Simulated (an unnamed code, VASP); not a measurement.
# Cross-check of GeCl2 (CdI2 type (invented)) between VASP and the unnamed code

One calculation is typed for both programs; each brings its own data sets. How far apart do they land? The cell is generated by rule, not measured, and may not be a known phase. The cell is taken from a series of runs on this material, whose earlier steps may have relaxed, scaled, displaced or heated it; both programs get it as it stands.

Method: plane waves, with VASP 6.6.1 beside it; PBEsol, in the unnamed code.

**1. Set-up**

It takes space group P-3m1 (No. 164, trigonal). Conventional cell: a = 3.852 Å, b = 3.852 Å, c = 6.281 Å, α = 90.00°, β = 90.00°, γ = 120.00°. Nearest to Ge lie 6 Cl at 2.66 Å. Cl has 3 Ge at 2.66 Å nearest. Farther neighbours and most contacts between anions are not listed.

Structure file:

```cif
data_structure
_symmetry_space_group_name_H-M 'P-3m1'
_symmetry_Int_Tables_number 164
_cell_length_a 3.8521
_cell_length_b 3.8521
_cell_length_c 6.2811
_cell_angle_alpha 90.000
_cell_angle_beta 90.000
_cell_angle_gamma 120.000
_cell_volume 80.72
loop_
_atom_site_label
_atom_site_type_symbol
_atom_site_symmetry_multiplicity
_atom_site_Wyckoff_symbol
_atom_site_fract_x
_atom_site_fract_y
_atom_site_fract_z
_atom_site_occupancy
Ge1 Ge 1 a 0.00000 0.00000 0.00000 1
Cl1 Cl 2 d 0.33333 0.66667 0.23361 1
```

**2. The unnamed code: zone-centre phonons, PBEsol**

The unnamed code runs on its default PAW (the set named soft_2) files.

Second derivatives magnify differences that forces hide, and they need a tight electronic threshold.

File input.yaml:

```yaml
crystal:
  lattice:
    - [3.8521394592, 0.0, 0.0]
    - [-1.9260697296, 3.3360506306, 0.0]
    - [0.0, 0.0, 6.2810693969]
  atoms:
    - { symbol: Ge, position: [0.0, 0.0, 0.0] }
    - { symbol: Cl, position: [0.3333333333, 0.6666666667, 0.2336128211] }
    - { symbol: Cl, position: [0.6666666667, 0.3333333333, 0.7663871789] }
kpoints:
  mp_grid: { grid: [9, 9, 6] }
hamiltonian:
  xc: pbesol
scf:
  occupations: { method: fixed }
output:
  eigenvalues: true
phonons:
  method: dfpt
  dielectric: true
  rigid_motions: translations
```

On the command line:

```
$ dft run input.yaml --threads 2 --pin off --max-ram 5120MiB --backend cpu --events-out ev --progress --plain --runs-dir out
```

Numbers of over 12 decimals in the logs are rounded to 6 here.

Output:

```text
Engine: dft, aarch64-unknown-linux-gnu
Pseudopotentials: kind: paw
Pseudopotential: Ge, paw, valence charge 14, recommended cutoff 420 eV (normal), Ge.paw
Pseudopotential: Cl, paw, valence charge 7, recommended cutoff 420 eV (normal), Cl.paw
Functional definition: PBEsol
  exchange = pbesol_x
  correlation = pbesol_c
Crystal: 3 atoms, lattice volume = 80.718 Å³
Basis set: ecut = 420 eV, 1581 PW (Γ), exchange–correlation on 54×54×90 points (8 copies of the dense FFT grid, shifted against one another)
Bands: 18, of which v1, the nominal top of the filled ones, is band 14 counted from 1 (13 counted from 0)
Symmetry: 12 space group operations
k-points: 140 of 486 (irreducible under 2 space group operations, time reversal used)
Non-local potential: Ge, projectors of the file, l = 0: 2, l = 1: 2, l = 2: 3, l = 3: 1
Non-local potential: Cl, projectors of the file, l = 0: 2, l = 1: 2, l = 2: 2
PAW form: soft (Blöchl's): semilocal exchange-correlation on the pseudo side does not see the compensation charge
PAW frozen core: Ge, regenerated for the run's functional, and the local potential with it (the file was generated under x = pbe(κ = 0.804, μ = 0.219515), c = pbe(β = 0.066725))
PAW frozen core: Cl, regenerated for the run's functional, and the local potential with it (the file was generated under x = pbe(κ = 0.804, μ = 0.219515), c = pbe(β = 0.066725))
PAW one-centre angular grid: Ge, 590 points (default); XC on 64 Gauss nodes
PAW one-centre angular grid: Cl, 110 points (default); XC on 64 Gauss nodes
Initial density: superposition of atomic densities (neutral atoms: chi_scale 0, normalization atom), corrected by the library's trained network
Initial wavefunctions: pseudopotential atomic-orbital guess
Functional: x = pbesol(κ = 0.804, μ = 0.123457), c = pbesol(β = 0.046)
SCF iter   1: F=—  HF=-6377.374303 eV  |F-HF|=—  |Δ(HF+E_count)|=         —  Δρ=3.33e-3  dr2=1.48e-2  ethr=1.77e-3  ⟨swp⟩=4.3  Hψ=10627  notcnv=0  defer=133
preconditioner: auto → Resta (q_TF=auto, 2.287 Å⁻¹)  ε∞=3.8  [insulator: Δε(μ)=2.296 eV  Ē_g=10.533 eV  n_scr=22 (ndim 8)  ℏωp=17.5 eV  f_vac=0.150  ε∞_Penn≈3.8]
SCF iter   2: F=—  HF=-6377.369110 eV  |F-HF|=—  |Δ(HF+E_count)|=   5.19e-3  Δρ=1.21e-3  dr2=1.50e-3  ethr=5.30e-5  ⟨swp⟩=2.3  Hψ=4812  notcnv=0  defer=276
SCF iter   3: F=—  HF=-6377.369101 eV  |F-HF|=—  |Δ(HF+E_count)|=   9.00e-6  Δρ=3.79e-4  dr2=9.10e-5  ethr=5.34e-6  ⟨swp⟩=2.7  Hψ=4604  notcnv=0  defer=276
SCF iter   4: F=—  HF=-6377.369173 eV  |F-HF|=—  |Δ(HF+E_count)|=   7.25e-5  Δρ=1.56e-4  dr2=2.03e-5  ethr=3.25e-7  ⟨swp⟩=2.0  Hψ=4468  notcnv=0  defer=190
SCF iter   5: F=—  HF=-6377.369197 eV  |F-HF|=—  |Δ(HF+E_count)|=   2.37e-5  Δρ=4.19e-5  dr2=2.75e-6  ethr=7.25e-8  ⟨swp⟩=2.0  Hψ=4476  notcnv=0  defer=46
SCF iter   6: F=—  HF=-6377.369203 eV  |F-HF|=—  |Δ(HF+E_count)|=   6.14e-6  Δρ=1.96e-5  dr2=5.17e-7  ethr=9.81e-9  ⟨swp⟩=2.7  Hψ=4317  notcnv=0  defer=18
SCF iter   7: F=—  HF=-6377.369203 eV  |F-HF|=—  |Δ(HF+E_count)|=   1.17e-7  Δρ=4.56e-6  dr2=2.90e-8  ethr=1.85e-9  ⟨swp⟩=2.1  Hψ=3467  notcnv=0  defer=38
SCF iter   8: F=—  HF=-6377.369203 eV  |F-HF|=—  |Δ(HF+E_count)|=   6.08e-8  Δρ=1.37e-6  dr2=2.68e-9  ethr=1.03e-10  ⟨swp⟩=2.3  Hψ=4143  notcnv=0  defer=46
SCF iter   9: F=-6377.369203 eV  HF=-6377.369203 eV  |F-HF|=1.02e-10  |Δ(HF+E_count)|=   4.61e-9  Δρ=2.55e-7  dr2=8.17e-11  ethr=1.00e-12  ⟨swp⟩=7.5  Hψ=17179  notcnv=0
SCF 1 converged in 9 iterations: F = -6377.369203 eV  dr2 = 8.17e-11
  greatest PAW one-centre occupation: 0.999 electrons in one spin orbital (limit 2), on the Ge atom at site 0 (counted from 0), in its partial waves of l = 2
NSCF: frozen V_eff on 4 k-points
DFPT response loops at Γ: preconditioner auto → Resta (q_TF=auto, 2.287 Å⁻¹)  ε∞=5.1 (no band partly filled); β = 1.00, the filter's whole step (`scf.mixing.beta` (0.50) is not read by the response loops at its default; to damp them type it under 1.00, their step now; it binds the ground state too); Broyden in place of MSR1
── the response to a field inside a basis, on 10×10×6 k-points: an SCF that follows is theirs, and a resumed run solves both again ──
Bands: 15, of which v1, the nominal top of the filled ones, is band 14 counted from 1 (13 counted from 0)
k-points: 165 of 600 (irreducible under 4 space group operations)
Initial density: handed on by an earlier stage of this run
Initial wavefunctions: pseudopotential atomic-orbital guess (no wavefunctions were taken with the density)
Eigensolver: Dense (165 Hₖ)
SCF iter   1: F=—  HF=-6377.365511 eV  |F-HF|=—  |Δ(HF+E_count)|=         —  Δρ=1.11e-4  dr2=1.95e-6  ethr=1.00e-1
preconditioner: auto → Resta (q_TF=auto, 2.287 Å⁻¹)  ε∞=4.7  [insulator: Δε(μ)=2.474 eV  Ē_g=9.175 eV  n_scr=22 (ndim 8)  ℏωp=17.5 eV  f_vac=0.149  ε∞_Penn≈4.7]
SCF iter   2: F=—  HF=-6377.365511 eV  |F-HF|=—  |Δ(HF+E_count)|=   5.08e-7  Δρ=7.69e-5  dr2=1.63e-6  ethr=6.97e-9
SCF iter   3: F=—  HF=-6377.365511 eV  |F-HF|=—  |Δ(HF+E_count)|=   4.05e-7  Δρ=2.28e-5  dr2=1.31e-7  ethr=5.82e-9
SCF iter   4: F=-6377.365511 eV  HF=-6377.365511 eV  |F-HF|=2.70e-9  |Δ(HF+E_count)|=   5.19e-8  Δρ=2.26e-6  dr2=2.96e-9  ethr=4.69e-10
SCF 1 converged in 4 iterations: F = -6377.365511 eV  dr2 = 2.96e-9
DFPT response loops at Γ: preconditioner auto → Resta (q_TF=auto, 2.287 Å⁻¹)  ε∞=4.9 (no band partly filled); β = 1.00, the filter's whole step (`scf.mixing.beta` (0.50) is not read by the response loops at its default; to damp them type it under 1.00, their step now; it binds the ground state too); Broyden in place of MSR1
SCF converged after 9 iterations
Free energy (F): -6377.369203 eV
Harris-Foulkes:  -6377.369203 eV  (|F-HF|=1.02e-10)
Internal energy: -6377.369203 eV  (E = F + TS)
E sigma→0 (E₀):  -6377.369203 eV
Fermi energy:    2.787590 eV
--- Per-component energies (eV) ---
  E_band       = -261.137816
  E_kinetic    = 428.578282
  E_local      = -3626.978095  (includes V_loc(G=0)·N_el)
  E_nonlocal   = 470.895514
  E_hartree    = 1531.851468
  E_xc         = -285.494799
  E_vxc        = -305.208375  (∫ρ·V_xc dr)
  E_paw        = -3254.090624  (= ΣΔE_a)
  E_vpaw       = -292.128512  (= ΣTr[D̂ρ^β])
  E_aug_tail   = 0.000523  (compensation charges beyond the density's cutoff)
  E_ewald      = -1643.206272
  E_core_change = 1.074800  (= ΣΔE_core)
  E_smearing   = -0.000000  (= −TS)
  E_closure    = 0.000000  (closes the sum)
  Σ components = -6377.369203   (vs F -6377.369203, Δ=0.00e0)
--- Band table (eV; the first three rows and the last of 140) ---
  k-point 0: bands = [... 10 lower, 0.7904, 0.7904, 1.1248, 1.7275, 5.2731, 6.7317, 6.7317, 10.3221]
  k-point 1: bands = [... 10 lower, 0.8062, 0.8062, 0.8653, 1.9730, 5.2403, 6.7144, 6.7144, 10.4679]
  k-point 2: bands = [... 10 lower, 0.7143, 0.8275, 0.8275, 2.2752, 5.1723, 6.6803, 6.6803, 10.8492]
  k-point 139: bands = [... 10 lower, -0.1542, 0.6884, 0.8876, 2.6374, 6.7783, 7.1620, 7.5481, 10.5923]
--- Phonons (Γ-DFPT): 4 representative perturbations + reference, on 140 of 486 k-points (Σ response iterations 14) ---
  k mesh reduced under 2 symmetry operations, with k and −k counted as one. Each operation leaves every solved perturbation unchanged. A smaller set is not considered because the run solves the response to a homogeneous field
  ASR residual: 1.963e-4 → 0.000e0 eV/Å²; symmetrization residual: 1.226e-5 eV/Å²
  ASR residual per site (eV/Å²): 1.30e-4 1.96e-4 1.96e-4
  Γ frequencies (cm⁻¹): 0.00 0.00 0.00 51.52 51.52 159.10 159.10 197.17 238.46
  ε∞ (high-frequency dielectric tensor):
        5.178639    -0.000000    -0.000000
       -0.000000     5.178639     0.000000
       -0.000000     0.000000     3.087531
  ε⁰ (static dielectric tensor: ions relaxed, cell fixed):
      120.604918     0.000000    -0.000000
        0.000000   120.604918     0.000000
       -0.000000     0.000000     3.632126
  ε⁰ − ε∞ (ionic part):
      115.426279     0.000000    -0.000000
        0.000000   115.426279     0.000000
       -0.000000     0.000000     0.544595
  softest optical mode at Γ: 51.52 cm⁻¹; the repairs (sum rule, projections) moved no ω² at Γ by more than (1.53 cm⁻¹)²
  Born effective charges Z* (e; rows j = field, columns β = displacement):
    site 0:
         4.24602   -0.00000   -0.00000
        -0.00000    4.24602    0.00000
        -0.00000    0.00000    1.35003
    site 1:
        -2.12301    0.00000    0.00000
         0.00000   -2.12301   -0.00000
         0.00000   -0.00000   -0.67502
    site 2:
        -2.12301    0.00000    0.00000
         0.00000   -2.12301   -0.00000
         0.00000   -0.00000   -0.67502
  Z* charge neutrality: 3.011e-4 e pre-enforcement
  solved inside a basis spanned on kpoints, on 10×10×6 k-points, its susceptibility summed on 14×14×8: ε∞ is read to err by 1.4e-2, Z* by 1.5e-2 e (field_mesh: kpoints solves on kpoints); Z* is corrected for what the basis lacks
  optical modes at Γ without the LO–TO term, one row a degenerate level:
      ω (cm⁻¹)  modes    IR ((D/Å)²/amu)
         51.52      2            23.1866
        159.10      2             0.0000
        197.17      1             0.0000
        238.46      1             1.1720
  optical modes at Γ + LO–TO along q̂ = [1.0000, 0.0000, 0.0000]:
      ω (cm⁻¹)  modes    IR ((D/Å)²/amu)
         51.52      1            11.5933
        159.10      2             0.0000
[...]
optical modes at Γ + LO–TO along q̂ = [0.0000, 1.0000, 0.0000]:
      ω (cm⁻¹)  modes    IR ((D/Å)²/amu)
[...]
159.10      2             0.0000
        197.17      1             0.0000
        238.46      1             1.1720
        248.61      1            11.5933
  optical modes at Γ + LO–TO along q̂ = [0.0000, 0.0000, 1.0000]:
      ω (cm⁻¹)  modes    IR ((D/Å)²/amu)
         51.52      2            23.1866
        159.10      2             0.0000
        197.17      1             0.0000
        258.64      1             1.1720
```

The job ended after 2 min (2 threads of Arm Neoverse V2, shared host).

Reading the cycles: dr2 is the Hartree energy of the density residual (eV), the measure of convergence; HF is the Harris–Foulkes estimate of the energy, which meets the free energy F at convergence.

(Part 1 of 3 ends here.)

[Lines on the potential files, build, host, timing and source positions are cut from VASP's logs without a mark.]

[Logs are printed without paths, hosts, clocks, repeated set-up lines and the standing remarks that a program may print on its own settings, such as how far it seeks lower states.]

[Hosts, paths, dates, database ids (printed as entryN), source tags and the programs' standing remarks are cut or masked in the printed files.]

[VASP runs that did not converge can be left out without a line of their own.]
